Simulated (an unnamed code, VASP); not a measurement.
# ZrSe2: VASP beside the unnamed code

Aim: how closely do two programs agree when they are given the same cell, functional and k mesh? Of the first pair: The structure shown is the start of the unnamed-code relaxation below; VASP solves that cell, so the two are compared at the walk's first step.

Method: plane waves, with VASP 6.6.1 beside it; PBE with D3(BJ), in the unnamed code.

**1. Set-up**

It takes space group P-3m1 (No. 164, trigonal). Conventional cell: a = 3.830 Å, b = 3.830 Å, c = 6.140 Å, α = 90.00°, β = 90.00°, γ = 120.00°. Se has 3 Zr at 2.72 Å nearest. Zr has 6 Se at 2.72 Å nearest. Farther neighbours and most contacts between anions are not listed.

**2. The unnamed code: relaxation, PBE with D3(BJ)**

The unnamed code runs on its default PAW (the set named soft_2) files.

The two programs are compared at the cell with which this relaxation starts, whose forces are those of its first step.

Contents of input.yaml:

```yaml
crystal:
  lattice:
    - [3.83, 0.0, 0.0]
    - [-1.915, 3.3168772965, 0.0]
    - [0.0, 0.0, 6.14]
  atoms:
    - { symbol: Se, position: [0.3333333333, 0.6666666667, 0.0] }
    - { symbol: Zr, position: [0.0, 0.0, 0.2573289902] }
    - { symbol: Se, position: [0.6666666667, 0.3333333333, 0.5146579805] }
kpoints:
  mp_grid: { grid: [8, 8, 4] }
scf:
  occupations: { method: fixed }
  max_iter: 120
hamiltonian:
  xc: pbe
  dispersion: d3bj
output: {}
relax:
  f_tol: 0.01
  max_steps: 40
  cell: { fix: [a, b, angles] }
```

Started as:

```sh
> dft run input.yaml --threads 4 --pin off --max-ram 10240MiB --backend cpu --events-out ev --progress --plain --runs-dir out
```

Numbers of over 12 decimals in the logs are rounded to 6 here.

The log of the run:

```text
Engine: dft, x86_64-unknown-linux-gnu
Pseudopotentials: kind: paw
Pseudopotential: Se, paw, valence charge 16, recommended cutoff 420 eV (normal), Se.paw
Pseudopotential: Zr, paw, valence charge 12, recommended cutoff 420 eV (normal), Zr.paw
Functional definition: PBE
  parameter kappa = 0.804
  parameter beta = 0.066725
  exchange = pbe_x(kappa = kappa, mu = beta*pi^2/3)
  correlation = pbe_c(beta = beta)
Crystal: 3 atoms, lattice volume = 78.000 Å³
Basis set: ecut = 420 eV, 1545 PW (Γ), exchange–correlation on 54×54×90 points (8 copies of the dense FFT grid, shifted against one another)
Bands: 27, of which v1, the nominal top of the filled ones, is band 22 counted from 1 (21 counted from 0)
Symmetry: 12 space group operations
Space group: P-3m1 (ITA 164), of the structure as read, at distance tolerance 4.3e-5 Å
k-points: 35 of 256
Non-local potential: Se, projectors of the file, l = 0: 2, l = 1: 2, l = 2: 3, l = 3: 1
Non-local potential: Zr, projectors of the file, l = 0: 3, l = 1: 2, l = 2: 2, l = 3: 2
PAW form: soft (Blöchl's): semilocal exchange-correlation on the pseudo side does not see the compensation charge
PAW one-centre angular grid: Se, 590 points (default); XC on 64 Gauss nodes
PAW one-centre angular grid: Zr, 590 points (default); XC on 64 Gauss nodes
Initial density: superposition of atomic densities (neutral atoms: chi_scale 0, normalization atom), corrected by the library's trained network
Initial wavefunctions: pseudopotential atomic-orbital guess
Functional: x = pbe(κ = 0.804, μ = 0.219515), c = pbe(β = 0.066725)
SCF iter   1: F=—  HF=-15127.168672 eV  |F-HF|=—  |Δ(HF+E_count)|=         —  Δρ=1.15e-3  dr2=7.60e-4  ethr=1.77e-3  ⟨swp⟩=4.0  Hψ=3393  notcnv=0  defer=55
preconditioner: auto → Resta (q_TF=auto, 2.480 Å⁻¹)  ε∞=5.7  [insulator: Δε(μ)=0.261 eV  Ē_g=7.735 eV  n_scr=22 (ndim 8)  ℏωp=16.8 eV  f_vac=0.052  ε∞_Penn≈5.7]
SCF iter   2: F=—  HF=-15127.168481 eV  |F-HF|=—  |Δ(HF+E_count)|=   1.92e-4  Δρ=6.27e-4  dr2=1.87e-4  ethr=1.73e-6  ⟨swp⟩=2.0  Hψ=2065  notcnv=0  defer=105
SCF iter   3: F=—  HF=-15127.168629 eV  |F-HF|=—  |Δ(HF+E_count)|=   1.48e-4  Δρ=1.98e-4  dr2=5.32e-5  ethr=4.26e-7  ⟨swp⟩=2.0  Hψ=1701  notcnv=0  defer=61
automatic band count: iteration 3 solves 26 bands in place of 27: the levels show a gap, and the empty bands left out lie too high to hold charge; the band table lists the bands solved (type scf.n_extra_bands for more)
SCF iter   4: F=—  HF=-15127.168625 eV  |F-HF|=—  |Δ(HF+E_count)|=   3.33e-6  Δρ=7.47e-5  dr2=4.30e-6  ethr=1.21e-7  ⟨swp⟩=2.1  Hψ=1603  notcnv=0  defer=1
SCF iter   5: F=—  HF=-15127.168630 eV  |F-HF|=—  |Δ(HF+E_count)|=   4.20e-6  Δρ=2.27e-5  dr2=4.04e-7  ethr=9.77e-9  ⟨swp⟩=2.0  Hψ=1645  notcnv=0  defer=1
SCF iter   6: F=—  HF=-15127.168629 eV  |F-HF|=—  |Δ(HF+E_count)|=   5.75e-7  Δρ=1.14e-5  dr2=1.19e-7  ethr=2.27e-10  ⟨swp⟩=4.9  Hψ=3477  notcnv=0
SCF iter   7: F=-15127.168629 eV  HF=-15127.168629 eV  |F-HF|=9.02e-9  |Δ(HF+E_count)|=   3.33e-8  Δρ=3.38e-6  dr2=8.77e-9  ethr=2.27e-10  ⟨swp⟩=4.0  Hψ=3283  notcnv=0
SCF 1 converged in 7 iterations: F = -15127.168629 eV  dr2 = 8.77e-9
  greatest PAW one-centre occupation: 1.000 electrons in one spin orbital (limit 2), on the Se atom at site 2 (counted from 0), in its partial waves of l = 2
relax step   1: F+E_penalty+E_count = -15127.16862905 eV  Δ(F+E_penalty+E_count) = +0.000e0 eV  max|allowed force component| = 1.848e-1 eV/Å  Δτ_max = 0.0000 Å  P = -3.147 GPa  Ω = 78.000 Å³  fix = [a, b, alpha, beta, gamma]  reactions: a -3.705, b -3.705 GPa  (7 SCF iters, dr2 threshold 1.00e-7 eV, accepted)
[...]
relax step   3: F+E_penalty+E_count = -15127.17655131 eV  Δ(F+E_penalty+E_count) = -7.922e-3 eV  max|allowed force component| = 5.953e-3 eV/Å  Δτ_max = 0.0031 Å  P = -2.269 GPa  Ω = 77.142 Å³  energy of the carried Pulay correction = +8.078e-5 eV  fix = [a, b, alpha, beta, gamma]  reactions: a -3.067, b -3.067 GPa  (9 SCF iters, accepted)
[...]
relax step   4: F+E_penalty+E_count = -15127.17913928 eV  Δ(F+E_penalty+E_count) = -2.588e-3 eV  max|allowed force component| = 5.065e-3 eV/Å  Δτ_max = 0.0269 Å  P = -1.904 GPa  Ω = 75.575 Å³  energy of the carried Pulay correction = +2.306e-4 eV  fix = [a, b, alpha, beta, gamma]  reactions: a -2.939, b -2.939 GPa  (7 SCF iters, dr2 threshold 3.00e-7 eV, accepted)
[...]
relax step   5: F+E_penalty+E_count = -15127.17928938 eV  Δ(F+E_penalty+E_count) = -1.501e-4 eV  max|allowed force component| = 6.401e-4 eV/Å  Δτ_max = 0.0067 Å  P = -1.979 GPa  Ω = 75.936 Å³  energy of the carried Pulay correction = +1.958e-4 eV  fix = [a, b, alpha, beta, gamma]  reactions: a -2.956, b -2.956 GPa  (6 SCF iters, dr2 threshold 6.82e-8 eV, accepted)
[...]
relax step   6: F+E_penalty+E_count = -15127.17910072 eV  Δ(F+E_penalty+E_count) = +1.887e-4 eV  max|allowed force component| = 7.784e-4 eV/Å  Δτ_max = 0.0000 Å  P = -1.979 GPa  Ω = 75.936 Å³  fix = [a, b, alpha, beta, gamma]  reactions: a -2.956, b -2.956 GPa  stress off target by 2.48e-2 GPa on what of the cell is left free  SCF on the basis re-selected at this cell (its energy is not comparable with the rows above)  (6 SCF iters)
basis re-selected at this cell: Δ(F+E_penalty+E_count) = +1.887e-4 eV, ΔP = -0.000 GPa vs the last step (what re-selecting the basis moved, of the pressure what is left beyond the Pulay correction that the steps carried, after the strain that the cell walked since its last selection, with what the two solves' SCF thresholds leave and, on support functions, any second-order correction that the steps lacked; it is no measure of the basis error at this ecutwfc). The dense FFT grid was sized anew with the basis: this SCF ran on 27×27×40 points, the steps before it on 27×27×45, so part of this shift can come from that change (see relax.cell in the input reference). [rest of the remark cut]
SCF converged after 6 iterations
Free energy (F): -15127.179101 eV
Harris-Foulkes:  -15127.179101 eV  (|F-HF|=1.82e-12)
Internal energy: -15127.179101 eV  (E = F + TS)
E sigma→0 (E₀):  -15127.179101 eV
Fermi energy:    9.262540 eV
--- Per-component energies (eV) ---
  E_band       = -885.047551
  E_kinetic    = 569.575534
  E_local      = -5720.355004  (includes V_loc(G=0)·N_el)
  E_nonlocal   = -1114.004879
  E_hartree    = 2704.276235
  E_xc         = -370.985150
  E_vxc        = -388.396128  (∫ρ·V_xc dr)
  E_paw        = -6775.315260  (= ΣΔE_a)
  E_vpaw       = 359.581695  (= ΣTr[D̂ρ^β])
  E_aug_tail   = -0.001171  (compensation charges beyond the density's cutoff)
  E_ewald      = -4419.201402
  E_disp       = -1.168004  (pairwise vdW)
  E_smearing   = -0.000000  (= −TS)
  E_closure    = 0.000000  (closes the sum)
  Σ components = -15127.179101   (vs F -15127.179101, Δ=0.00e0)
--- Forces (eV/Å), atoms counted from 1 ---
  atom   1  Se    -0.00000000     0.00000000    -0.00077838
  atom   2  Zr     0.00000000    -0.00000000     0.00000000
  atom   3  Se     0.00000000    -0.00000000     0.00077838
  max |Σ_I F_I| component: 1.08e-19 eV/Å
--- Stress (GPa, compression-positive) ---
       -2.956076       0.000000      -0.000000
       -0.000000      -2.956076       0.000000
       -0.000000       0.000000      -0.024848
  P = ⅓ Tr σ = -1.9790 GPa (-19.790 kbar)
--- Relaxed structure (5 steps of the walk, 4 accepted, 1 SCFs on fresh bases) ---
  F+E_penalty+E_count = -15127.17910072 eV   max|allowed force component| = 7.784e-4 eV/Å   (the final SCF, on the basis selected at the relaxed cell)
  cell:  # Å, volume = 75.9364 Å³
    - [3.830000, 0, 0]
    - [-1.915000, 3.316877, 0]
    - [0, 0, 5.977531]
  atoms:
    - { symbol: Se, position: [0.333333, 0.666667, -0.0027803] }
    - { symbol: Zr, position: [0, 0, 0.257329] }
    - { symbol: Se, position: [0.666667, 0.333333, 0.517438] }
```

Run time: 5.7 s. Hardware: 4 threads of Intel Xeon Platinum 8488C (Sapphire Rapids), shared host; peak memory 0.5 GiB.

In the SCF lines HF is the Harris–Foulkes energy and dr2 the Hartree energy of the density residual, in eV; the loop may stop once dr2 is under the threshold and the program's other checks hold. Hψ counts applications of the Hamiltonian.

**3. VASP: single point, PBE with D3(BJ), start cell, pair 1**

The same cell, functional and mesh now go to VASP, with its own data sets.

Lines of VASP's logs that name or quote its potential files are left out.

Contents of INCAR:

```
SYSTEM = ZrSe2
PREC = Accurate
ENCUT = 400
EDIFF = 1E-06
NELM = 120
ISMEAR = 0
SIGMA = 0.01
LREAL = .FALSE.
ALGO = Normal
GGA = PE
IVDW = 12
NBANDS = 18
LASPH = .TRUE.
LORBIT = 11
LWAVE = .FALSE.
LCHARG = .FALSE.
ISIF = 2
GGA_COMPAT = .FALSE.
EFERMI = MIDGAP
```

Contents of POSCAR:

```
ZrSe2
1.0
    3.8300000000      0.0000000000      0.0000000000
   -1.9150000000      3.3168770000      0.0000000000
    0.0000000000      0.0000000000      6.1400000000
Se Zr
2 1
Direct
    0.3333334338      0.6666668677      0.0000000000
    0.6666667169      0.3333334338      0.5146579805
    0.0000000000      0.0000000000      0.2573289902
```

Contents of KPOINTS:

```
Automatic mesh
0
Gamma
8 8 4
0 0 0
```

Potentials, in the order of the species: Se and Zr_sv (PBE family, release 64).

Started as:

```sh
> mpirun -np 1 vasp_std
```

The log of the run:

```text
[banner, memory and clock lines left out]
running    1 mpi-ranks, on    1 nodes
 distrk:  each k-point on    1 cores,    1 groups
 distr:  one band on    1 cores,    1 groups

 POSCAR found type information on POSCAR SeZr
 POSCAR found :  2 types and       3 ions
 LDA part: xc-table for (Slater+PW92), standard interpolation
 POSCAR, INCAR and KPOINTS ok, starting setup
 FFT: planning ... GRIDC
 FFT: planning ... GRID_SOFT
 FFT: planning ... GRID
 WAVECAR not read
 entering main loop
       N       E                     dE             d eps       ncg     rms          rms(c)
DAV:   1     0.143520722318E+03    0.14352E+03   -0.10387E+04  1260   0.988E+02
DAV:   2    -0.110484279328E+02   -0.15457E+03   -0.15196E+03  1646   0.262E+02
DAV:   3    -0.210794676231E+02   -0.10031E+02   -0.99986E+01  2152   0.556E+01
DAV:   4    -0.212761871172E+02   -0.19672E+00   -0.19649E+00  1708   0.774E+00
DAV:   5    -0.212823713734E+02   -0.61843E-02   -0.61831E-02  1904   0.102E+00    0.123E+01
DAV:   6    -0.196168939189E+02    0.16655E+01   -0.60402E+00  1426   0.131E+01    0.491E+00
DAV:   7    -0.195640250469E+02    0.52869E-01   -0.43589E-01  1554   0.366E+00    0.253E+00
DAV:   8    -0.195611839086E+02    0.28411E-02   -0.94615E-02  1658   0.182E+00    0.473E-01
DAV:   9    -0.195623884513E+02   -0.12045E-02   -0.10219E-02  1516   0.698E-01    0.240E-01
DAV:  10    -0.195627009697E+02   -0.31252E-03   -0.86616E-04  1898   0.229E-01    0.876E-02
DAV:  11    -0.195626818384E+02    0.19131E-04   -0.35043E-05  1518   0.360E-02    0.250E-02
DAV:  12    -0.195626911703E+02   -0.93319E-05   -0.20939E-05  1416   0.277E-02    0.866E-03
DAV:  13    -0.195626923297E+02   -0.11594E-05   -0.21484E-06  1528   0.859E-03    0.218E-03
DAV:  14    -0.195626923066E+02    0.23093E-07   -0.29703E-07   846   0.304E-03
   1 F= -.20696941E+02 E0= -.20696941E+02  d E =-.164748E-69
```

(Continued in part 2 of 2.)

[Lines on the potential files, build, host, timing and source positions are cut from VASP's logs without a mark.]

[Logs are printed without paths, hosts, clocks, repeated set-up lines and the standing remarks that a program may print on its own settings, such as how far it seeks lower states.]

[Hosts, paths, dates, database ids (printed as entryN), source tags and the programs' standing remarks are cut or masked in the printed files.]

[VASP runs that did not converge can be left out without a line of their own.]
